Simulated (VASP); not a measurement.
An input for the unnamed code (written as the equivalent of a VASP run, and not itself run):

Unnamed-code input:
```yaml
crystal:
  lattice:
    - [1.4970184, -2.5929120, 0.0000000]
    - [1.4970184, 2.5929120, 0.0000000]
    - [0.0000000, 0.0000000, 23.4854889]
  atoms:
    - { symbol: Ti, position: [1.0000000, 0.0000000, 0.1540239] }
    - { symbol: Ti, position: [1.0000000, 0.0000000, 0.6540239] }
    - { symbol: Ti, position: [1.0000000, 0.0000000, 0.8459761] }
    - { symbol: Ti, position: [1.0000000, 0.0000000, 0.3459761] }
    - { symbol: Ti, position: [0.3333330, 0.6666670, 0.0537321] }
    - { symbol: Ti, position: [0.6666670, 0.3333330, 0.5537321] }
    - { symbol: Ti, position: [0.6666670, 0.3333330, 0.9462679] }
    - { symbol: Ti, position: [0.3333330, 0.6666670, 0.4462679] }
    - { symbol: Al, position: [0.3333330, 0.6666670, 0.2500000] }
    - { symbol: Al, position: [0.6666670, 0.3333330, 0.7500000] }
    - { symbol: N, position: [1.0000000, 0.0000000, 0.0000000] }
    - { symbol: N, position: [1.0000000, 0.0000000, 0.5000000] }
    - { symbol: N, position: [0.3333330, 0.6666670, 0.6055078] }
    - { symbol: N, position: [0.6666670, 0.3333330, 0.1055078] }
    - { symbol: N, position: [0.6666670, 0.3333330, 0.3944922] }
    - { symbol: N, position: [0.3333330, 0.6666670, 0.8944922] }
kpoints:
  mp_grid: { grid: [11, 11, 2] }
hamiltonian:
  xc: pbe
  pseudopotentials: { kind: paw }
scf:
  occupations: { method: methfessel_paxton, width: 0.1 }
  max_iter: 100
relax:
  max_steps: 60
  f_tol: 0.02
  cell: {}
output: { forces: true, stress: true, eigenvalues: true }
```

Write the VASP files for the same calculation (PBE).

Several could match; the one computed here: 
INCAR:
```
# general
SYSTEM   =  Ti4AlN3
PREC     =  Accurate
ENCUT    =  520   # plane-wave cut-off (eV)
LREAL    =  Auto   # projection in real space or not
LASPH    =  T

# electronic loop
EDIFF    =  1E-6   # SCF stop (eV)
NELM     =  100   # most electronic steps
ALGO     =  Normal   # blocked Davidson
LMAXMIX  =  4   # l cut-off of mixed one-centre charges

# smearing
ISMEAR   =  1
SIGMA    =  0.1

# functional
GGA      =  PE

# ions
IBRION   =  2
NSW      =  60   # most ionic steps
ISIF     =  3
EDIFFG   =  -0.02   # ionic stop

# output
LWAVE    =  F
LCHARG   =  F
```

File POSCAR:
```
Ti4AlN3
1
    1.4970183721    -2.5929119744    -0.0000000000
    1.4970183721     2.5929119744     0.0000000000
    0.0000000000    -0.0000000000    23.4854888836
Ti Al N
8 2 6
Direct
  1.0000000000   0.0000000000   0.1540238697
  1.0000000000   0.0000000000   0.6540238697
  1.0000000000   0.0000000000   0.8459761303
  1.0000000000   0.0000000000   0.3459761303
  0.3333330000   0.6666670000   0.0537321215
  0.6666670000   0.3333330000   0.5537321215
  0.6666670000   0.3333330000   0.9462678785
  0.3333330000   0.6666670000   0.4462678785
  0.3333330000   0.6666670000   0.2500000000
  0.6666670000   0.3333330000   0.7500000000
  1.0000000000   0.0000000000   0.0000000000
  1.0000000000   0.0000000000   0.5000000000
  0.3333330000   0.6666670000   0.6055078463
  0.6666670000   0.3333330000   0.1055078463
  0.6666670000   0.3333330000   0.3944921537
  0.3333330000   0.6666670000   0.8944921537
```

KPOINTS:
```
Automatic mesh
0
Gamma
11 11 2
0 0 0
```

POTCAR, in this order: Ti_sv Al N (PBE.64 set). Program: vasp_std.

What does not carry over: each code has its own PAW files, so the cut-off isn't converted (ENCUT is set for VASP's; basis.ecutwfc is left out, and the unnamed code then takes the one that its files recommend); the unnamed code stops its SCF on the density residual and VASP on the energy change (EDIFF).

The compound is Ti4AlN3 in the sg194 structure. This run relaxes it. Symmetry was kept, so distortions that lower it aren't found. The start is the result of an earlier pass.
